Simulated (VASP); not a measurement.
Consider the following.

```
CELL_PARAMETERS angstrom
      5.66746     0.00000     0.00000
      2.83373     4.00750     0.00000
      0.00000     0.00000    19.83433
ATOMIC_POSITIONS crystal
  Fe 0.75000 0.50000 0.34846
  Fe 0.25000 0.50000 0.34846
  Fe 0.75000 0.00000 0.34846
  Fe 0.25000 0.00000 0.34846
  Fe 0.00000 0.00000 0.44949
  Fe 0.50000 0.00000 0.44949
  Fe 0.00000 0.50000 0.44949
  Fe 0.50000 0.50000 0.44949
  Fe 0.75000 0.50000 0.55051
  Fe 0.25000 0.50000 0.55051
  Fe 0.75000 0.00000 0.55051
  Fe 0.25000 0.00000 0.55051
  Fe 0.00000 0.00000 0.65154
  Fe 0.50000 0.00000 0.65154
  Fe 0.00000 0.50000 0.65154
  Fe 0.50000 0.50000 0.65154
  C  0.00000 0.25000 0.72919
```
Starting moments (μB, in the order of the record's atoms Fe Fe Fe Fe Fe Fe Fe Fe Fe Fe Fe Fe Fe Fe Fe Fe C): 2.5 2.5 2.5 2.5 2.5 2.5 2.5 2.5 2.5 2.5 2.5 2.5 2.5 2.5 2.5 2.5 0.0.

These are PBE GGA, VASP's PBE PAW potentials (set 64) (plane waves; VASP) values and carry that method's errors. Settings: PREC = Normal, EDIFF = 1E-5, 400 eV cut-off, 6×7×1 Γ-centred mesh, first-order Methfessel-Paxton smearing of 0.10 eV, potentials Fe C.

Q: The ions are relaxed in the fixed cell, keeping the two-fold axis through C. What does this cell relax into?

A: 
```
CELL_PARAMETERS angstrom
      5.66746     0.00000     0.00000
      2.83373     4.00750     0.00000
      0.00000     0.00000    19.83433
ATOMIC_POSITIONS crystal
  Fe 0.75006 0.50023 0.34890
  Fe 0.25014 0.49995 0.34911
  Fe 0.74986 0.00005 0.34911
  Fe 0.24994 0.99977 0.34890
  Fe 0.99953 0.00017 0.44985
  Fe 0.50080 0.99976 0.44950
  Fe 0.00047 0.49983 0.44985
  Fe 0.49920 0.50024 0.44950
  Fe 0.74879 0.50054 0.55220
  Fe 0.25403 0.49952 0.55243
  Fe 0.74597 0.00048 0.55243
  Fe 0.25121 0.99946 0.55220
  Fe 0.01092 0.97468 0.65106
  Fe 0.48055 0.01428 0.65726
  Fe 0.98908 0.52532 0.65106
  Fe 0.51945 0.48572 0.65726
  C  0.00000 0.25000 0.70855
``` The cell ends with 37.77 μB, on the sites 2.58 2.57 2.57 2.58 2.35 2.36 2.35 2.36 2.38 2.30 2.30 2.38 1.49 2.77 1.49 2.77 -0.17 μB.

Q: How much energy does the relaxation gain?

A: The energy (σ→0) changes by -53.3 meV/atom, in 20 ionic steps.

The cell is a thin slab with vacuum, built from Fe (bcc): (110) face, C adsorbed on the short-bridge site. Symmetry keeps C from sliding sideways to another site, so this end point may be a saddle and not a minimum.
